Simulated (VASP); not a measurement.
# AgF (P6_3mc) in VASP: notebook

Runs on AgF. Level: r2SCAN. Tasks: single point.

Program: VASP 6.6.1. These are calculated values, not measurements. Logs are shortened: lines on timing, memory, paths and dates and some standing lists are left out, and cuts for length are marked.

### 1 The cell of the first run

The structure is hexagonal, space group P6_3mc (No. 186). The conventional cell has a = 3.086 Å, b = 3.086 Å, c = 7.444 Å, α = 90.00°, β = 90.00°, γ = 120.00°. Ag (site symmetry 3m) has 4 F at 2.15 to 2.38 Å within 2.8 Å. F (site symmetry 3m) has 4 Ag at 2.15 to 2.38 Å within 2.8 Å.

### 2 Single point, r2SCAN

Input file POSCAR:

```
AgF
1.0
    3.0859288886      0.0000000000      0.0000000000
   -1.5429644443      2.6724928118      0.0000000000
    0.0000000000      0.0000000000      7.4438726084
Ag F
2 2
Direct
    0.3333333333      0.6666666667      0.0432209601
    0.6666666667      0.3333333333      0.5432209601
    0.3333333333      0.6666666667      0.3317790399
    0.6666666667      0.3333333333      0.8317790399
```

Input file INCAR.step1:

```
PREC = Accurate ; ENCUT = 520
ISMEAR = 1 ; SIGMA = 0.5
LREAL = False ; LASPH = True
NELM = 80 ; NBANDS = 26
GGA = PE ; ALGO = Normal
EDIFF = 1E-4 ; LWAVE = True
LCHARG = False
```

Input file INCAR.step2:

```
PREC = Accurate ; ENCUT = 520
EDIFF = 1E-6 ; ISMEAR = 1
SIGMA = 0.5 ; LREAL = False
LASPH = True ; NELM = 80
ALGO = Normal ; ISIF = 2
LWAVE = False ; LCHARG = False
METAGGA = R2SCAN ; LMIXTAU = True
NBANDS = 26 ; ISTART = 1
```

Input file KPOINTS:

```
regular mesh
0
Gamma
  6 6 2
```

Potentials or basis: VASP PAW PBE potentials, release 64 (Ag, F).

On the command line:

```sh
> cat potpaw_PBE.64/Ag/POTCAR potpaw_PBE.64/F/POTCAR > POTCAR
> cp INCAR.step1 INCAR
> mpirun -np 1 vasp_std > vasp.out
> cp INCAR.step2 INCAR
> mpirun -np 1 vasp_std > vasp.out
```

OUTCAR:

```text
PREC = Accurate
   ENCUT = 520
   EDIFF = 1E-6
   ISMEAR = 1
   LREAL = False
   LASPH = True
   NELM = 80
   ISIF = 2
   METAGGA = R2SCAN
   ISTART = 1

 ion  position               nearest neighbor table
   1  0.333  0.667  0.043-   3 2.15   4 2.38   4 2.38   4 2.38
   2  0.667  0.333  0.543-   4 2.15   3 2.38   3 2.38   3 2.38
   3  0.333  0.667  0.332-   1 2.15   2 2.38   2 2.38   2 2.38
   4  0.667  0.333  0.832-   2 2.15   1 2.38   1 2.38   1 2.38

  LATTYP: Found a hexagonal cell.
 ALAT       =     3.0859288886
 C/A-ratio  =     2.4121983614

  Lattice vectors:

 A1 = (   3.0859288886,   0.0000000000,   0.0000000000)
 A2 = (  -1.5429644443,   2.6724928118,   0.0000000000)
 A3 = (   0.0000000000,   0.0000000000,   7.4438726084)

Analysis of symmetry for initial positions (statically):
=====================================================================
 Subroutine PRICEL returns:
 Original cell was already a primitive cell.

 Routine SETGRP: Setting up the symmetry group for a
 hexagonal supercell.

 Subroutine GETGRP returns: Found 12 space group operations
 (whereof  6 operations were pure point group operations)
 out of a pool of 24 trial point group operations.

The static configuration has the point symmetry C_3v.
 The point group associated with its full space group is C_6v.

Analysis of symmetry for dynamics (positions and initial velocities):
=====================================================================
 Subroutine PRICEL returns:
 Original cell was already a primitive cell.

 Routine SETGRP: Setting up the symmetry group for a
 hexagonal supercell.

 Subroutine GETGRP returns: Found 12 space group operations
 (whereof  6 operations were pure point group operations)
 out of a pool of 24 trial point group operations.

The dynamic configuration has the point symmetry C_3v.
 The point group associated with its full space group is C_6v.

 Subroutine INISYM returns: Found 12 space group operations
 (whereof  6 operations are pure point group operations),
 and found     1 'primitive' translations

----------------------------------------------------------------------------------------

                                     Primitive cell

  volume of cell :      61.3905

  direct lattice vectors                    reciprocal lattice vectors
     3.085928889  0.000000000  0.000000000     0.324051537  0.187091242  0.000000000
    -1.542964444  2.672492812  0.000000000     0.000000000  0.374182484  0.000000000
     0.000000000  0.000000000  7.443872608     0.000000000  0.000000000  0.134338677

  length of vectors
     3.085928889  3.085928889  7.443872608     0.374182484  0.374182484  0.134338677

  position of ions in fractional coordinates (direct lattice)
     0.333333333  0.666666667  0.043220960
     0.666666667  0.333333333  0.543220960
     0.333333333  0.666666667  0.331779040
     0.666666667  0.333333333  0.831779040

  ion indices of the primitive-cell ions
   primitive index   ion index
                 1           1
                 2           2
                 3           3
                 4           4

----------------------------------------------------------------------------------------

 KPOINTS: regular mesh

Automatic generation of k-mesh.
 Grid dimensions read from file:
 generate k-points for:    6    6    2

 Generating k-lattice:

  Cartesian coordinates                     Fractional coordinates (reciprocal lattice)
     0.054008590  0.031181874  0.000000000     0.166666667 -0.000000000  0.000000000
     0.000000000  0.062363747  0.000000000     0.000000000  0.166666667  0.000000000
     0.000000000  0.000000000  0.067169339     0.000000000  0.000000000  0.500000000

  Length of vectors
     0.062363747  0.062363747  0.067169339

  Shift w.r.t. Gamma in fractional coordinates (k-lattice)
     0.000000000  0.000000000  0.000000000

 Subroutine IBZKPT returns following result:
 ===========================================

 Found     14 irreducible k-points:

 Following reciprocal coordinates:
            Coordinates               Weight
  0.000000  0.000000  0.000000      1.000000
  0.166667 -0.000000  0.000000      6.000000
  0.333333 -0.000000  0.000000      6.000000
  0.500000  0.000000  0.000000      3.000000
  0.166667  0.166667  0.000000      6.000000
  0.333333  0.166667  0.000000     12.000000
  0.333333  0.333333  0.000000      2.000000
  0.000000  0.000000  0.500000      1.000000
  0.166667 -0.000000  0.500000      6.000000
  0.333333 -0.000000  0.500000      6.000000
  0.500000  0.000000  0.500000      3.000000
  0.166667  0.166667  0.500000      6.000000
  0.333333  0.166667  0.500000     12.000000
  0.333333  0.333333  0.500000      2.000000
   k-points           NKPTS =     14   k-points in BZ     NKDIM =     14   number of bands    NBANDS=     26
   number of dos      NEDOS =    301   number of ions     NIONS =      4
   total plane-waves  NPLWV =  32256
   dimension x,y,z NGX =    24 NGY =   24 NGZ =   56
   dimension x,y,z NGXF=    48 NGYF=   48 NGZF=  112
   ions per type =               2   2
   NGX,Y,Z   is equivalent  to a cutoff of  12.93, 12.93, 12.51 a.u.
   NGXF,Y,Z  is equivalent  to a cutoff of  25.86, 25.86, 25.01 a.u.
 SYSTEM =  unknown system
   PREC   = accura    normal or accurate (medium, high low for compatibility)
   ISTART =      1    job   : 0-new  1-cont  2-samecut
   ICHARG =      0    charge: 1-file 2-atom 10-const
   ISPIN  =      1    spin polarized calculation?
   LNONCOLLINEAR =      F non collinear calculations
   LSORBIT =      F    spin-orbit coupling
   LASPH  =      T    aspherical Exc in radial PAW
   ENCUT  =  520.0 eV  38.22 Ry    6.18 a.u.   5.74  5.74 13.84*2*pi/ulx,y,z
   NELM   =     80;   NELMIN=  2; NELMDL=  0     # of ELM steps
   EDIFF  = 0.1E-05   stopping-criterion for ELM
   LREAL  =      F    real-space projection
   EDIFFG = 0.1E-04   stopping-criterion for IOM
   NSW    =      0    number of steps for IOM
   IBRION =     -1    ionic relax: 0-MD 1-quasi-New 2-CG
   NFREE  =      0    steps in history (QN), initial steepest desc. (CG)
   ISIF   =      2    stress and relaxation
   ISYM   =      2    0-nonsym 1-usesym 2-fastsym
   POTIM  = 0.5000    time-step for ionic-motion
   TEBEG  =    0.0;   TEEND  =   0.0 temperature during run
   PSTRESS=    0.0 pullay stress
   NELECT =      36.0000    total number of electrons
   NUPDOWN=      -1.0000    fix difference up-down
   EMIN   =  10.00;   EMAX   =-10.00  energy-range for DOS
   EFERMI =   0.00;   METHOD = LEGACY
   ISMEAR =     1;   SIGMA  =   0.50  broadening in eV -4-tet -1-fermi 0-gaus
   EFERMI_NEDOS =   21; number of points for ismear=-14 and -15
   IALGO  =     38    algorithm
   IMIX   =      4    mixing-type and parameters
     AMIX     =   0.40;   BMIX     =  1.00
     AMIX_MAG =   1.60;   BMIX_MAG =  1.00
  volume/ion in A,a.u.               =      15.35       103.57
  Fermi-wavevector in a.u.,A,eV,Ry     =   1.370278  2.589449 25.547122  1.877660
  Thomas-Fermi vector in A             =   2.496078
   LORBIT       =      0    0 simple, 1 ext, 2 COOP (PROOUT), +10 PAW based schemes
   METAGGA = R2SCAN    functional components
   LHFCALC =     F    Hartree Fock is set to
   AEXX    =    0.0000 exact exchange contribution
   IVDW    =     0    specifies the selected vdW correction
   LEPSILON=     F    determine dielectric tensor
   LRPA    =     F    only Hartree local field effects (RPA)
 non-spin polarized calculation
 Methfessel and Paxton  Order N= 1 SIGMA  =   0.50
  energy-cutoff  :      520.00
  volume of cell :       61.39
 maximum number of plane-waves:      1672
 NGX is ok and might be reduce to    24
   NGX = 11   NGY = 11   NGZ = 27

 number of electron      35.9999983 magnetization

 Free energy of the ion-electron system (eV)
  ---------------------------------------------------
  ext. energy  EPLUGINS =         0.00000000
  ---------------------------------------------------
  free energy    TOTEN  =       -53.17901483 eV

  energy without entropy =      -53.26149249  energy(sigma->0) =      -53.20650738

 E-fermi :   2.5225     XC(G=0): -10.9910

 val. band max:        2.3076112872   @ k =   0.3333   0.1667   0.0000
 cond. band min:       3.0231807921   @ k =   0.0000   0.0000   0.0000
 fundamental gap:      0.7155695049
 Fermi energy:         2.5225223974

 k-point     1 :       0.0000    0.0000    0.0000
  band No.  band energies     occupation
      1     -20.8191      2.00000
      2     -20.7394      2.00000
      3      -3.0820      2.00000
      4      -2.7439      2.00000
      5      -1.1150      2.00000
      6      -1.1150      2.00000
[... 18 lines left out ...]
     25      21.9552      0.00000
     26      22.4219      0.00000

 k-point     2 :       0.1667   -0.0000    0.0000
  band No.  band energies     occupation
      1     -20.7650      2.00000
      2     -20.6953      2.00000
      3      -2.8784      2.00000
      4      -2.6695      2.00000
      5      -1.5293      2.00000
      6      -1.1680      2.00000
[... 18 lines left out ...]
     25      19.2934      0.00000
     26      20.1613      0.00000

 k-point     3 :       0.3333   -0.0000    0.0000
  band No.  band energies     occupation
      1     -20.6524      2.00000
      2     -20.6088      2.00000
      3      -2.7472      2.00000
      4      -2.6642      2.00000
      5      -2.0254      2.00000
      6      -1.6793      2.00000
[... 18 lines left out ...]
     25      17.8222      0.00000
     26      17.8780      0.00000

 k-point     4 :       0.5000    0.0000    0.0000
  band No.  band energies     occupation
      1     -20.5923      2.00000
      2     -20.5674      2.00000
      3      -2.8293      2.00000
      4      -2.7465      2.00000
      5      -2.2040      2.00000
      6      -1.8771      2.00000
[... 18 lines left out ...]
     25      17.5662      0.00000
     26      18.1612      0.00000
[... 206 lines left out ...]
      1     -20.6559      2.00000
      2     -20.6559      2.00000
      3      -2.6638      2.00000
      4      -2.6638      2.00000
      5      -1.7267      2.00000
      6      -1.7267      2.00000
[... 18 lines left out ...]
     25      16.7227      0.00000
     26      16.7227      0.00000

 k-point    13 :       0.3333    0.1667    0.5000
  band No.  band energies     occupation
      1     -20.5802      2.00000
      2     -20.5802      2.00000
      3      -2.5986      2.00000
      4      -2.5986      2.00000
      5      -2.1090      2.00000
      6      -2.1090      2.00000
[... 18 lines left out ...]
     25      16.0183      0.00000
     26      16.0183      0.00000

 k-point    14 :       0.3333    0.3333    0.5000
  band No.  band energies     occupation
      1     -20.5551      2.00000
      2     -20.5551      2.00000
      3      -2.5521      2.00000
      4      -2.5521      2.00000
      5      -2.0153      2.00000
      6      -2.0153      2.00000
[... 18 lines left out ...]
     25      17.3252      0.00000
     26      17.3252      0.00000

------------------------ aborting loop because EDIFF is reached ----------------------------------------

  FORCE on cell =-STRESS in cart. coord.  units (eV):
  Direction    XX          YY          ZZ          XY          YZ          ZX
  --------------------------------------------------------------------------------------
  -------------------------------------------------------------------------------------
  Total        0.0096292      0.0096292      0.0608050      0.0000000      0.0000000     -0.0000000
  in kB        0.2513052      0.2513052      1.5868963      0.0000000      0.0000000     -0.0000000
  external PRESSURE =       0.6965022 kB  Pullay stress =       0.0000000 kB

 VOLUME and BASIS-vectors are now :
 -----------------------------------------------------------------------------
  energy-cutoff  :      520.00
  volume of cell :       61.39
      direct lattice vectors                 reciprocal lattice vectors
     3.085928889  0.000000000  0.000000000     0.324051537  0.187091242  0.000000000
    -1.542964444  2.672492812  0.000000000     0.000000000  0.374182484  0.000000000
     0.000000000  0.000000000  7.443872608     0.000000000  0.000000000  0.134338677

 POSITION                                       TOTAL-FORCE (eV/Angst)
 -----------------------------------------------------------------------------------
     -0.00000      1.78166      0.32173         0.000000      0.000000      0.051986
      1.54296      0.89083      4.04367        -0.000000      0.000000      0.051986
     -0.00000      1.78166      2.46972         0.000000     -0.000000     -0.051986
      1.54296      0.89083      6.19166        -0.000000      0.000000     -0.051986
 -----------------------------------------------------------------------------------
    total drift:                               -0.000000      0.000000      0.020984

  FREE ENERGIE OF THE ION-ELECTRON SYSTEM (eV)
  ---------------------------------------------------
  free  energy   TOTEN  =       -53.1790148291 eV

  energy  without entropy=      -53.2614924911  energy(sigma->0) =      -53.20650738
```

Wall time 2.4 min (1 thread of AMD EPYC 7R13 (Zen 3), shared host); peak memory 0.15 GiB.

Results:

* Free energy: -53.1790 eV
* Pressure: 0.1 GPa
* Largest force: 0.052 eV/Å
* Band gap on the k mesh: 0.72 eV (least direct gap 1.15 eV)

Forces on the atoms (eV/Å):
```
Ag   0.000  0.000  0.052
Ag   0.000  0.000  0.052
F    0.000  0.000 -0.052
F    0.000  0.000 -0.052
```

Stress tensor (GPa, compression positive):
```
0.03 0.00 0.00
0.00 0.03 0.00
0.00 0.00 0.16
```

Caveat: the k points lie up to 0.42 Å⁻¹ apart; so wide a smearing heats the electrons, which shifts energies and pressures; the PAW data sets were made with another functional, which shifts forces and pressure a little. A k mesh can miss the band edges.

(Part 1 of 2 ends here.)
